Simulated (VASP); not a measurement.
These are r2SCAN meta-GGA, VASP's PBE PAW potentials (set 64) (plane waves; VASP) values and carry that method's errors.

VASP input:

**INCAR**
```
SYSTEM = Eu
NSW = 40   ! most ionic steps
ISMEAR = 1   ! Methfessel-Paxton
LMIXTAU = .True.
EDIFF = 1E-7   ! SCF stop (eV)
METAGGA = R2SCAN
ALGO = Normal   ! blocked Davidson
ISIF = 3   ! ions, shape and volume
NELM = 100
LMAXMIX = 6   ! l cut-off of mixed one-centre charges
PREC = Accurate
SIGMA = 0.1   ! width (eV)
LREAL = .False.
IBRION = 2   ! conjugate gradients
EDIFFG = -0.01   ! ionic stop
PSTRESS = 150
LCHARG = .False.
LASPH = .True.   ! aspherical one-centre terms
ENCUT = 480   ! plane-wave cut-off (eV)
LWAVE = .False.
```

POSCAR:
```
Eu
1.0
 -2.2261236628   2.2261236628   2.2261236628
  2.2261236628  -2.2261236628   2.2261236628
  2.2261236628   2.2261236628  -2.2261236628
Eu
1
direct
  0.0000000000   0.0000000000   0.0000000000
```

### KPOINTS
```
Automatic mesh
0
Gamma
10 10 10
0 0 0
```

POTCAR, in this order: Eu_2 (PBE.64 set). Program: vasp_std.

The resulting files:

**OSZICAR**
```
...
DAV:  11    -0.264456516579E+02   -0.46457E-07   -0.29030E-08   384   0.225E-03
   3 F= -.24189352E+02 E0= -.24189118E+02  d E =-.117405E+01
       N       E                     dE             d eps       ncg     rms          rms(c)
DAV:   1    -0.264830708144E+02   -0.37419E-01   -0.14210E-01   752   0.451E+00    0.434E-01
DAV:   2    -0.264789363069E+02    0.41345E-02   -0.68249E-03  1096   0.958E-01    0.188E-01
DAV:   3    -0.264775970193E+02    0.13393E-02   -0.36724E-03  1144   0.699E-01    0.893E-02
DAV:   4    -0.264778771596E+02   -0.28014E-03   -0.23123E-04  1144   0.182E-01    0.555E-02
DAV:   5    -0.264778967082E+02   -0.19549E-04   -0.33277E-05   848   0.521E-02    0.898E-03
DAV:   6    -0.264779024793E+02   -0.57711E-05   -0.84540E-06  1184   0.329E-02    0.636E-03
DAV:   7    -0.264779020493E+02    0.43000E-06   -0.77208E-07  1168   0.116E-02    0.468E-03
DAV:   8    -0.264779024335E+02   -0.38421E-06   -0.37073E-07  1136   0.914E-03    0.210E-04
DAV:   9    -0.264779024576E+02   -0.24063E-07   -0.26382E-08   392   0.283E-03
   4 F= -.24189349E+02 E0= -.24189174E+02  d E =-.117404E+01
       N       E                     dE             d eps       ncg     rms          rms(c)
DAV:   1    -0.264777677057E+02    0.13473E-03   -0.26834E-06   752   0.200E-02    0.204E-03
DAV:   2    -0.264777677782E+02   -0.72526E-07   -0.11475E-07   376   0.421E-03
   5 F= -.24189351E+02 E0= -.24189176E+02  d E =-.269859E-05
       N       E                     dE             d eps       ncg     rms          rms(c)
DAV:   1    -0.264773639685E+02    0.40374E-03   -0.20484E-05   752   0.548E-02    0.547E-03
DAV:   2    -0.264773637273E+02    0.24129E-06   -0.11934E-06  1136   0.128E-02    0.234E-03
DAV:   3    -0.264773636663E+02    0.60920E-07   -0.57077E-07  1136   0.875E-03
   6 F= -.24189359E+02 E0= -.24189184E+02  d E =-.106876E-04
       N       E                     dE             d eps       ncg     rms          rms(c)
DAV:   1    -0.264773614643E+02    0.22629E-05   -0.39771E-08   384   0.262E-03    0.838E-04
DAV:   2    -0.264773614123E+02    0.52049E-07   -0.55642E-09   392   0.109E-03
   7 F= -.24189359E+02 E0= -.24189184E+02  d E =-.473358E-07
       N       E                     dE             d eps       ncg     rms          rms(c)
DAV:   1    -0.264773546055E+02    0.68588E-05   -0.81568E-09   384   0.898E-04    0.215E-04
DAV:   2    -0.264773545921E+02    0.13424E-07   -0.12922E-09   400   0.734E-04
   8 F= -.24189359E+02 E0= -.24189184E+02  d E =-.131254E-06
       N       E                     dE             d eps       ncg     rms          rms(c)
DAV:   1    -0.264773410235E+02    0.13582E-04   -0.21044E-08   392   0.177E-03    0.156E-04
DAV:   2    -0.264773410341E+02   -0.10600E-07   -0.20751E-09   376   0.682E-04
   9 F= -.24189360E+02 E0= -.24189184E+02  d E =-.381384E-06
       N       E                     dE             d eps       ncg     rms          rms(c)
DAV:   1    -0.264773139127E+02    0.27111E-04   -0.81254E-08   384   0.359E-03    0.379E-04
DAV:   2    -0.264773139414E+02   -0.28677E-07   -0.88424E-09   376   0.136E-03
  10 F= -.24189360E+02 E0= -.24189185E+02  d E =-.904914E-06
       N       E                     dE             d eps       ncg     rms          rms(c)
DAV:   1    -0.264772597119E+02    0.54201E-04   -0.37361E-07   752   0.731E-03    0.732E-04
DAV:   2    -0.264772597500E+02   -0.38130E-07   -0.20948E-08   376   0.187E-03
  11 F= -.24189361E+02 E0= -.24189186E+02  d E =-.194527E-05
       N       E                     dE             d eps       ncg     rms          rms(c)
DAV:   1    -0.264771513013E+02    0.10841E-03   -0.13863E-06   752   0.144E-02    0.145E-03
DAV:   2    -0.264771513626E+02   -0.61289E-07   -0.78853E-08   376   0.354E-03
  12 F= -.24189363E+02 E0= -.24189187E+02  d E =-.401866E-05
       N       E                     dE             d eps       ncg     rms          rms(c)
DAV:   1    -0.264769345479E+02    0.21675E-03   -0.56063E-06   752   0.288E-02    0.291E-03
DAV:   2    -0.264769345822E+02   -0.34283E-07   -0.36356E-07   760   0.703E-03
  13 F= -.24189367E+02 E0= -.24189191E+02  d E =-.814915E-05
       N       E                     dE             d eps       ncg     rms          rms(c)
DAV:   1    -0.264765012565E+02    0.43329E-03   -0.22663E-05   752   0.573E-02    0.578E-03
DAV:   2    -0.264765009484E+02    0.30811E-06   -0.14974E-06  1144   0.143E-02    0.247E-03
DAV:   3    -0.264765008416E+02    0.10682E-06   -0.65888E-07  1128   0.939E-03    0.131E-03
DAV:   4    -0.264765009197E+02   -0.78150E-07   -0.57485E-08   376   0.308E-03
  14 F= -.24189376E+02 E0= -.24189199E+02  d E =-.162659E-04
       N       E                     dE             d eps       ncg     rms          rms(c)
DAV:   1    -0.264756351082E+02    0.86573E-03   -0.12514E-04   792   0.148E-01    0.121E-02
DAV:   2    -0.264756329195E+02    0.21887E-05   -0.54372E-06  1088   0.272E-02    0.523E-03
DAV:   3    -0.264756323619E+02    0.55752E-06   -0.27344E-06  1136   0.190E-02    0.237E-03
DAV:   4    -0.264756325704E+02   -0.20846E-06   -0.18087E-07   552   0.511E-03    0.161E-03
DAV:   5    -0.264756322760E+02    0.29439E-06   -0.46865E-08   376   0.258E-03    0.515E-04
DAV:   6    -0.264756323357E+02   -0.59718E-07   -0.17007E-08   376   0.182E-03
  15 F= -.24189390E+02 E0= -.24189213E+02  d E =-.310696E-04
       N       E                     dE             d eps       ncg     rms          rms(c)
DAV:   1    -0.264739074241E+02    0.17249E-02   -0.41973E-04   752   0.246E-01    0.237E-02
DAV:   2    -0.264738969508E+02    0.10473E-04   -0.20012E-05  1088   0.514E-02    0.103E-02
DAV:   3    -0.264738938656E+02    0.30852E-05   -0.10929E-05  1144   0.380E-02    0.484E-03
DAV:   4    -0.264738946086E+02   -0.74304E-06   -0.69110E-07  1136   0.993E-03    0.302E-03
DAV:   5    -0.264738941081E+02    0.50052E-06   -0.91947E-08   472   0.280E-03    0.480E-04
DAV:   6    -0.264738941565E+02   -0.48436E-07   -0.23718E-08   376   0.171E-03
  16 F= -.24189418E+02 E0= -.24189238E+02  d E =-.589834E-04
       N       E                     dE             d eps       ncg     rms          rms(c)
DAV:   1    -0.264704658199E+02    0.34283E-02   -0.16926E-03   752   0.498E-01    0.474E-02
DAV:   2    -0.264704205019E+02    0.45318E-04   -0.81437E-05  1072   0.105E-01    0.206E-02
DAV:   3    -0.264704064149E+02    0.14087E-04   -0.43805E-05  1144   0.762E-02    0.970E-03
DAV:   4    -0.264704095292E+02   -0.31143E-05   -0.27916E-06  1144   0.198E-02    0.607E-03
DAV:   5    -0.264704085935E+02    0.93571E-06   -0.39982E-07   760   0.574E-03    0.939E-04
DAV:   6    -0.264704087543E+02   -0.16087E-06   -0.91824E-08   376   0.369E-03    0.626E-04
DAV:   7    -0.264704087480E+02    0.63691E-08   -0.10129E-08   376   0.141E-03
  17 F= -.24189462E+02 E0= -.24189278E+02  d E =-.103032E-03
       N       E                     dE             d eps       ncg     rms          rms(c)
DAV:   1    -0.264636413146E+02    0.67674E-02   -0.67664E-03   752   0.993E-01    0.952E-02
DAV:   2    -0.264634527747E+02    0.18854E-03   -0.32670E-04  1096   0.212E-01    0.411E-02
DAV:   3    -0.264633929424E+02    0.59832E-04   -0.17411E-04  1144   0.152E-01    0.195E-02
DAV:   4    -0.264634057230E+02   -0.12781E-04   -0.11395E-05  1136   0.402E-02    0.122E-02
DAV:   5    -0.264634041576E+02    0.15654E-05   -0.15430E-06   856   0.112E-02    0.183E-03
DAV:   6    -0.264634046076E+02   -0.44993E-06   -0.40153E-07  1112   0.718E-03    0.135E-03
DAV:   7    -0.264634046258E+02   -0.18280E-07   -0.28472E-08   384   0.255E-03
  18 F= -.24189506E+02 E0= -.24189310E+02  d E =-.146914E-03
```

File OUTCAR:
```
------------------------ aborting loop because EDIFF is reached ----------------------------------------
  FORCE on cell =-STRESS in cart. coord.  units (eV):
  Direction    XX          YY          ZZ          XY          YZ          ZX
  --------------------------------------------------------------------------------------
  Total        2.2714766      2.2714766      2.2714766      0.0000000      0.0000000      0.0000000
  in kB      149.8402461    149.8402461    149.8402461      0.0000000      0.0000000      0.0000000
  external PRESSURE =      -0.1597539 kB  Pullay stress =     150.0000000 kB
  volume of cell :       24.29
      direct lattice vectors                 reciprocal lattice vectors
    -1.824358260  1.824358260  1.824358260     0.000000000  0.274068976  0.274068976
     1.824358260 -1.824358260  1.824358260     0.274068976  0.000000000  0.274068976
     1.824358260  1.824358260 -1.824358260     0.274068976  0.274068976  0.000000000
 POSITION                                       TOTAL-FORCE (eV/Angst)
 -----------------------------------------------------------------------------------
      1.82436      1.82436     -1.82436         0.000000      0.000000     -0.000000
 -----------------------------------------------------------------------------------
    total drift:                                0.000000      0.000000     -0.000000
  FREE ENERGIE OF THE ION-ELECTRON SYSTEM (eV)
  ---------------------------------------------------
  free  energy   TOTEN  =       -26.4634046258 eV

  energy  without entropy=      -26.4628151529  energy(sigma->0) =      -26.46320813
  enthalpy is  TOTEN    =       -24.1895062579 eV   P V=        2.2738983679

 reached required accuracy - stopping structural energy minimisation
```
(Selected blocks of OUTCAR.)

### CONTCAR
```
Eu
   1.00000000000000
    -1.8243582599435122    1.8243582599435122    1.8243582599435122
     1.8243582599435122   -1.8243582599435122    1.8243582599435122
     1.8243582599435122    1.8243582599435122   -1.8243582599435122
  Eu
     1
Direct
     0.0000000000000000    0.0000000000000000    1.0000000000000000
```

OUTCAR:
```
 val. band max:        4.3983105316   @ k =  -0.3000   0.3000   0.3000

 cond. band min:       4.4688716626   @ k =  -0.3000   0.5000   0.1000


 Fermi energy:         4.4684908726

 k-point     1 :       0.0000    0.0000    0.0000
  band No.  band energies     occupation
      1     -13.4870      2.00000
      2     -13.4870      2.00000
      3     -13.4870      2.00000
      4       0.4675      2.00000
      5       7.8858      0.00000
      6       7.8858      0.00000
      7       7.8858      0.00000
      8      10.6283      0.00000

 k-point     2 :       0.1000    0.0000    0.0000
  band No.  band energies     occupation
      1     -13.7805      2.00000
      2     -13.5630      2.00000
      3     -13.4933      2.00000
      4       0.9587      2.00000
      5       7.5065      0.00000
      6       7.6716      0.00000
      7       8.3611      0.00000
      8      10.0771      0.00000

 k-point     3 :       0.2000    0.0000    0.0000
  band No.  band energies     occupation
      1     -14.4827      2.00000
      2     -13.7557      2.00000
      3     -13.5100      2.00000
      4       2.0845      2.00000
      5       6.6958      0.00000
      6       6.9051      0.00000
      7       9.7331      0.00000
      8      10.0491      0.00000

 k-point     4 :       0.3000    0.0000    0.0000
  band No.  band energies     occupation
      1     -15.2521      2.00000
      2     -13.9826      2.00000
      3     -13.5312      2.00000
      4       2.7940      2.00000
      5       5.9098     -0.00000
      6       6.8902      0.00000
      7      10.7388      0.00000
      8      10.9976      0.00000

 k-point     5 :       0.4000    0.0000    0.0000
  band No.  band energies     occupation
      1     -15.8161      2.00000
      2     -14.1579      2.00000
      3     -13.5488      2.00000
      4       2.6262      2.00000
      5       5.3794     -0.00000
      6       8.1738      0.00000
      7      11.2835      0.00000
...
```

The 4f electrons are frozen in the core of the lanthanide potential, so the 4f levels and their magnetism are missing. Eu comes out as a metal here: the spacing between the printed band edges is no real gap, but comes from the finite k-mesh. Energy and stress use the plane-wave basis of the starting cell.

The crystal is elemental Eu in the bcc structure. This run relaxes it under an external pressure of 15 GPa, where real Eu has already left bcc for a close-packed structure, so the bcc cell is hypothetical at this pressure. Symmetry was kept, so distortions that lower it aren't found.
